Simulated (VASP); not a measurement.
# V: cell size against the level of theory

How close do the usual functionals, with and without dispersion, come to the cell of V? The levels: PBE, LDA, r2SCAN and PBE + D3(BJ). The start is a cell from a database of measured crystal structures.

Method: PBE, spin-polarised from a ferromagnetic start (one magnetic atom a cell); plane waves and PAW (V_sv), in the first sound run; inputs show where later runs differ, in VASP 6.6.1.

### Step 1. The structure

Before any relaxation, the start is as follows. It takes space group Im-3m (No. 229, cubic). Conventional cell: a = 3.026 Å, b = 3.026 Å, c = 3.026 Å, α = 90.00°, β = 90.00°, γ = 90.00°. Nearest to V lie 8 V at 2.62 Å.

### Step 2. Relaxation with PBE

Properties are meant for the cell that this level of theory prefers, so cell and atoms are relaxed first (ISIF = 3) until forces and stress are small; EDIFFG sets the threshold. PBE, the usual starting point, adds the gradient of the density.

File INCAR:

```
SYSTEM = V
PREC = Accurate
ENCUT = 520
EDIFF = 1E-06
NELM = 100
ISMEAR = -1
SIGMA = 0.05
LREAL = .FALSE.
ALGO = Normal
GGA = PE
NBANDS = 15
ISPIN = 2
MAGMOM = 2
LASPH = .TRUE.
LMAXMIX = 4
LORBIT = 11
LWAVE = .FALSE.
LCHARG = .FALSE.
KPAR = 2
IBRION = 2
NSW = 60
ISIF = 3
EDIFFG = -0.01
```

File POSCAR:

```
V
1.0
   -1.5129450000      1.5129450000      1.5129450000
    1.5129450000     -1.5129450000      1.5129450000
    1.5129450000      1.5129450000     -1.5129450000
V
1
Direct
    0.0000000000      0.0000000000      0.0000000000
```

File KPOINTS:

```
Automatic mesh
0
Gamma
9 9 9
0 0 0
```

The projector-augmented-wave data sets are V_sv (PBE family, release 64).

On the command line:

```bash
$ mpirun -np 2 vasp_std
```

The log of the run:

```text
[banner, memory and clock lines left out]
running    2 mpi-ranks, on    1 nodes
 distrk:  each k-point on    1 cores,    2 groups
 distr:  one band on    1 cores,    1 groups

 POSCAR found type information on POSCAR V
 POSCAR found :  1 types and       1 ions
 LDA part: xc-table for (Slater+PW92), standard interpolation
 POSCAR, INCAR and KPOINTS ok, starting setup
 FFT: planning ... GRIDC
 FFT: planning ... GRID_SOFT
 FFT: planning ... GRID
 WAVECAR not read
 entering main loop
       N       E                     dE             d eps       ncg     rms          rms(c)
DAV:   1     0.932362053935E+02    0.93236E+02   -0.68017E+03  2123   0.956E+02
DAV:   2    -0.844723190446E+01   -0.10168E+03   -0.97897E+02  2226   0.281E+02
DAV:   3    -0.984374214285E+01   -0.13965E+01   -0.13951E+01  2373   0.368E+01
DAV:   4    -0.984957896935E+01   -0.58368E-02   -0.58367E-02  2394   0.251E+00
DAV:   5    -0.984963647969E+01   -0.57510E-04   -0.57509E-04  2464   0.233E-01    0.191E+01
DAV:   6    -0.896035153313E+01    0.88928E+00   -0.20713E+00  2170   0.229E+01    0.257E+00
DAV:   7    -0.898740447260E+01   -0.27053E-01   -0.14798E-01  2289   0.352E+00    0.183E+00
DAV:   8    -0.899136379478E+01   -0.39593E-02   -0.72453E-03  2177   0.110E+00    0.854E-01
DAV:   9    -0.898894190427E+01    0.24219E-02   -0.16709E-03  2303   0.496E-01    0.219E-01
DAV:  10    -0.898920660512E+01   -0.26470E-03   -0.61306E-04  2261   0.294E-01    0.688E-02
DAV:  11    -0.898924807345E+01   -0.41468E-04   -0.86039E-05  2359   0.879E-02    0.310E-02
DAV:  12    -0.898926218626E+01   -0.14113E-04   -0.78249E-06  2296   0.318E-02    0.153E-02
DAV:  13    -0.898926432762E+01   -0.21414E-05   -0.46610E-07  1421   0.755E-03    0.891E-03
DAV:  14    -0.898926632886E+01   -0.20012E-05   -0.73259E-07  1323   0.644E-03    0.558E-03
DAV:  15    -0.898926811838E+01   -0.17895E-05   -0.23748E-06  1756   0.988E-03    0.109E-03
DAV:  16    -0.898926820217E+01   -0.83782E-07   -0.11828E-07  1085   0.347E-03
   1 F= -.89892682E+01 E0= -.89798654E+01  d E =-.898927E+01  mag=     0.1482
 curvature:   0.00 expect dE= 0.000E+00 dE for cont linesearch  0.000E+00
 trial: gam= 0.00000 g(F)=  0.317E-62 g(S)=  0.254E-01 ort = 0.000E+00 (trialstep = 0.100E+01)
 search vector abs. value=  0.254E-01
 bond charge predicted
       N       E                     dE             d eps       ncg     rms          rms(c)
DAV:   1    -0.985981849441E+01   -0.87055E+00   -0.96241E+00  2128   0.484E+01    0.106E+01
DAV:   2    -0.900032127736E+01    0.85950E+00   -0.10244E+00  2100   0.190E+01    0.230E+00
DAV:   3    -0.899213408302E+01    0.81872E-02   -0.11114E-02  2247   0.122E+00    0.125E+00
DAV:   4    -0.898844783395E+01    0.36862E-02   -0.62507E-03  2170   0.787E-01    0.139E-01
DAV:   5    -0.898849009012E+01   -0.42256E-04   -0.85467E-05  2464   0.975E-02    0.680E-02
DAV:   6    -0.898848736637E+01    0.27238E-05   -0.26452E-06  2247   0.182E-02    0.301E-02
DAV:   7    -0.898848328395E+01    0.40824E-05   -0.13577E-06  1972   0.137E-02    0.591E-03
DAV:   8    -0.898848277805E+01    0.50590E-06   -0.95422E-08  1071   0.363E-03
   2 F= -.89884828E+01 E0= -.89797926E+01  d E =0.785424E-03  mag=    -0.0005
 trial-energy change:    0.000785  1 .order    0.001478   -0.025433    0.028390
 step:   0.4918(harm=  0.4725)  dis= 0.00000  next Energy=    -8.995605 (dE=-0.634E-02)
 bond charge predicted
       N       E                     dE             d eps       ncg     rms          rms(c)
DAV:   1    -0.921982711598E+01   -0.23134E+00   -0.26482E+00  2128   0.261E+01    0.500E+00
DAV:   2    -0.899890429696E+01    0.22092E+00   -0.34555E-01  2128   0.983E+00    0.946E-01
DAV:   3    -0.899653868111E+01    0.23656E-02   -0.24838E-03  2296   0.631E-01    0.500E-01
DAV:   4    -0.899560387119E+01    0.93481E-03   -0.16774E-03  2212   0.423E-01    0.303E-02
DAV:   5    -0.899561689338E+01   -0.13022E-04   -0.19445E-05  2408   0.425E-02    0.231E-02
DAV:   6    -0.899561601076E+01    0.88262E-06   -0.12286E-06  2014   0.144E-02
   3 F= -.89956160E+01 E0= -.89857969E+01  d E =-.634781E-02  mag=    -0.0002
 curvature:  -0.24 expect dE=-0.120E-05 dE for cont linesearch -0.120E-05
 trial: gam=-0.01396 g(F)=  0.615E-61 g(S)=  0.510E-05 ort = 0.360E-03 (trialstep = 0.898E+00)
 search vector abs. value=  0.112E-08
 reached required accuracy - stopping structural energy minimisation
```

The job ended after 10 s (2 MPI ranks of Intel Xeon 6975P-C (Granite Rapids), shared host; peak memory 0.25 GiB).

The logs omit lines about the potential files and the build; timing stands in the text.

From OUTCAR (step 2):

```text
ion  position               nearest neighbor table
   1  0.000  0.000  0.000-

  LATTYP: Found a body centered cubic cell.
 ALAT       =     3.0258900000

 Subroutine GETGRP returns: Found 48 space group operations
 (whereof 48 operations were pure point group operations)

The static configuration has the point symmetry O_h .

 Found     35 irreducible k-points:

   k-points           NKPTS =     35   k-points in BZ     NKDIM =     35   number of bands    NBANDS=     15

   dimension x,y,z NGX =    20 NGY =   20 NGZ =   20
   dimension x,y,z NGXF=    40 NGYF=   40 NGZF=   40

   ENCUT  =  520.0 eV  38.22 Ry    6.18 a.u.   4.87  4.87  4.87*2*pi/ulx,y,z

   NELECT =      13.0000    total number of electrons

 k-points in reciprocal lattice and weights: Automatic mesh
   0.00000000  0.00000000  0.00000000       0.001
   0.11111111  0.00000000  0.00000000       0.016
   0.22222222  0.00000000  0.00000000       0.016
   0.33333333  0.00000000  0.00000000       0.016
   0.44444444  0.00000000  0.00000000       0.016
   0.11111111  0.11111111  0.00000000       0.033
   0.22222222  0.11111111 -0.00000000       0.066
   0.33333333  0.11111111  0.00000000       0.066
   0.44444444  0.11111111  0.00000000       0.033
[...]
-0.44444444 -0.44444444  0.33333333       0.011
  -0.44444444  0.44444444  0.44444444       0.008

 average (electrostatic) potential at core
       1 -70.0908

 E-fermi :   9.8044

 spin component 1
 k-point     1 :       0.0000    0.0000    0.0000
  band No.  band energies     occupation
      1     -53.9509      1.00000
      2     -27.2499      1.00000
      3     -27.2499      1.00000
      4     -27.2499      1.00000
      5       3.1416      1.00000
      6      10.1675      0.00070
      7      10.1675      0.00070
      8      10.1675      0.00070
      9      12.1847      0.00000
     10      12.1847      0.00000
    ...

 k-point     2 :       0.1111    0.0000    0.0000
  band No.  band energies     occupation
      1     -53.9279      1.00000
      2     -27.3602      1.00000
      3     -27.2836      1.00000
      4     -27.2506      1.00000
      5       3.6325      1.00000
      6       9.9621      0.04093
      7      10.1058      0.00240
      8      10.5192      0.00000
      9      11.9768      0.00000
     10      12.2003      0.00000
    ...

 k-point     3 :       0.2222    0.0000    0.0000
  band No.  band energies     occupation
    ...
      3     -27.3682      1.00000
      4     -27.2526      1.00000
      5       4.9179      1.00000
      6       9.4749      0.99863
      7       9.8027      0.50828
      8      11.4831      0.00000
      9      11.8292      0.00000
     10      12.2692      0.00000
     11      26.7336      0.00000
     12      28.7954      0.00000
    ...

 k-point     4 :       0.3333    0.0000    0.0000
  band No.  band energies     occupation
    ...
      2     -27.9370      1.00000
      3     -27.4632      1.00000
      4     -27.2551      1.00000
      5       6.2134      1.00000
      6       8.9686      1.00000
      7       9.8784      0.18535
      8      12.0257      0.00000
      9      12.4035      0.00000
     10      12.7540      0.00000
     11      23.2281      0.00000
    ...

 k-point     5 :       0.4444    0.0000    0.0000
  band No.  band energies     occupation
    ...
      2     -28.1299      1.00000
      3     -27.5245      1.00000
      4     -27.2567      1.00000
      5       6.5577      1.00000
      6       8.6609      1.00000
      7      11.0634      0.00000
      8      12.1904      0.00000
      9      12.5280      0.00000
     10      13.7371      0.00000
     11      20.4090      0.00000
    ...

 k-point     6 :       0.1111    0.1111    0.0000
  band No.  band energies     occupation
    ...
      3     -27.3228      1.00000
      4     -27.2766      1.00000
      5       4.5351      1.00000
      6       9.7029      0.88390
      7       9.7689      0.67058
      8      11.2455      0.00000
      9      11.7241      0.00000
     10      12.3148      0.00000
     11      27.9635      0.00000
     12      28.9123      0.00000
    ...

  Total       -0.0059342     -0.0059342     -0.0059342     -0.0000000     -0.0000000     -0.0000000
  in kB       -0.7072440     -0.7072440     -0.7072440     -0.0000000     -0.0000000     -0.0000000
  external PRESSURE =      -0.7072440 kB  Pullay stress =       0.0000000 kB

  energy-cutoff  :      520.00
  volume of cell :       13.44
      direct lattice vectors                 reciprocal lattice vectors
    -1.497896253  1.497896253  1.497896253     0.000000000  0.333801489  0.333801489
     1.497896253 -1.497896253  1.497896253     0.333801489  0.000000000  0.333801489
     1.497896253  1.497896253 -1.497896253     0.333801489  0.333801489  0.000000000

 POSITION                                       TOTAL-FORCE (eV/Angst)
 -----------------------------------------------------------------------------------
      0.00000      0.00000      0.00000         0.000000     -0.000000      0.000000
 -----------------------------------------------------------------------------------
    total drift:                                0.000000     -0.000000      0.000000

  FREE ENERGIE OF THE ION-ELECTRON SYSTEM (eV)
  ---------------------------------------------------
  free  energy   TOTEN  =        -8.9956160108 eV

  energy  without entropy=       -8.9759778836  energy(sigma->0) =       -8.98579695

 reached required accuracy - stopping structural energy minimisation

 total charge
# of ion       s       p       d       tot
------------------------------------------
    1        2.340   6.218   3.102  11.661

 magnetization (x)
# of ion       s       p       d       tot
------------------------------------------
    1       -0.000  -0.000  -0.000  -0.000

[... 6 further parts left out ...]
```

CONTCAR:

```
V
   1.00000000000000
    -1.4978962529969346    1.4978962529969346    1.4978962529969346
     1.4978962529969346   -1.4978962529969346    1.4978962529969346
     1.4978962529969346    1.4978962529969346   -1.4978962529969346
  V
     1
Direct
     0.0000000000000000    0.0000000000000000    0.0000000000000000
```

The moments of the start collapse, so the state is non-magnetic; other starts or orders were not tried. The k-mesh is coarse for a metal. The run keeps the 48 symmetry operations of its start, so it cannot find a distortion of lower symmetry.

Step by step:

| step | energy less that of the first step (eV) | largest force (eV/Å) | pressure (GPa) | volume (Å³) |
| --- | --- | --- | --- | --- |
| 1 | 0.0000 | 0.0000 | -4.85 | 13.85 |
| 2 | 0.0008 | 0.0000 | 5.75 | 13.03 |
| 3 | -0.0063 | 0.0000 | -0.07 | 13.44 |

| conventional cell, symmetrised | before | after | change |
| --- | --- | --- | --- |
| a (Å) | 3.026 | 2.996 | -1.0 % |
| b (Å) | 3.026 | 2.996 | -1.0 % |
| c (Å) | 3.026 | 2.996 | -1.0 % |
| volume (Å³/atom) | 13.85 | 13.44 | -3.0 % |

The relaxed structure:

```xyz
1
Lattice="-1.4979 1.4979 1.4979 1.4979 -1.4979 1.4979 1.4979 1.4979 -1.4979" Properties=species:S:1:pos:R:3 pbc="T T T"
V     0.0000    0.0000    0.0000
```

This step gave:

* electrons: 13
* bands: 15
* irreducible k-points: 35
* symmetry operations: 48
* free energy (TOTEN): -8.996 eV
* energy at zero smearing: -8.986 eV
* Fermi energy: 9.804 eV
* pressure: -0.07072 GPa
* metallic: yes
* SCF cycles over all ionic steps: 30

The spin moment in the PAW sphere vanishes on all atoms.

It ends with forces that vanish by symmetry and a pressure of -0.07 GPa. The volume lies -3.0 % from that of the database's start, which holds the thermal and zero-point expansion of its experiment. The conventional cell has a = 2.996 Å. Against its usual tendency, PBE gives a cell smaller than the listed one.

(Continued in part 2 of 3.)

[Lines on the potential files, build, host, timing and source positions are cut from VASP's logs without a mark.]

[Logs are printed without paths, hosts, clocks, repeated set-up lines and the standing remarks that a program may print on its own settings, such as how far it seeks lower states.]

[Hosts, paths, dates, database ids (printed as entryN), source tags and the programs' standing remarks are cut or masked in the printed files.]

[A measured line is paired with the nearest computed mode of its activity, which favours agreement.]

[In band tables of VASP the shares of atoms and orbitals are scaled to a sum of 1 inside the atoms' spheres.]
